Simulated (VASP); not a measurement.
CrSe (space group P4/nmm): computed properties

Level of theory: PBEsol GGA, VASP's PBE PAW potentials (set 64) (plane waves; VASP).

```
Item                                                                                                    Value
----------------------------------  -------------------------------------------------------------------------
space group                                                                                      P4/nmm (129)
cell                                a = 3.465 Å, b = 3.465 Å, c = 6.054 Å, α = 90.00°, β = 90.00°, γ = 90.00°
volume per atom                                                                                 18.18 Å³/atom
band gap (over mesh and band path)                                   none (metal, semimetal or under 0.01 eV)
cell moment                                                                                           0.66 μB
density                                                                                            5.98 g/cm³
optical Γ-point spectrum                                     112 (×2), 245, 254 (×2), 319 (×2), 361, 382 cm⁻¹
C11                                                                                                   114 GPa
C12                                                                                                   132 GPa
C13                                                                                                  12.4 GPa
C33                                                                                                  34.5 GPa
C44                                                                                                  14.4 GPa
C66                                                                                                  22.3 GPa
```

```
CrSe
1.0
    3.46531     0.00000     0.00000
    0.00000     3.46531     0.00000
    0.00000     0.00000     6.05439
Cr Se
2 2
Direct
  0.00000   0.00000   0.00000
  0.50000   0.50000   0.00000
  0.00000   0.50000   0.27481
  0.50000   0.00000   0.72519
```

The run has a spin-polarised start. Without a dispersion term in the relaxation, distances and binding between the weakly bound layers, chains or molecules are unreliable, and so is what depends on them. It ended with small parallel moments (0.35 μB on each Cr). Other spin orders were not tried in this run, and one may lie lower. Finite-difference elastic constants of metals are sensitive to mesh and smearing; shear constants can be off by tens of GPa.

The structure comes from a computed database's CrSe entry (P4/nmm); how it stands against other phases isn't given here. It was relaxed first, which changed the volume by -8 %. Symmetry was kept, so distortions that lower it aren't found. C11 comes out below C12, so with these constants the tetragonal cell is mechanically unstable: stretching it along a while shrinking it along b lowers the energy.
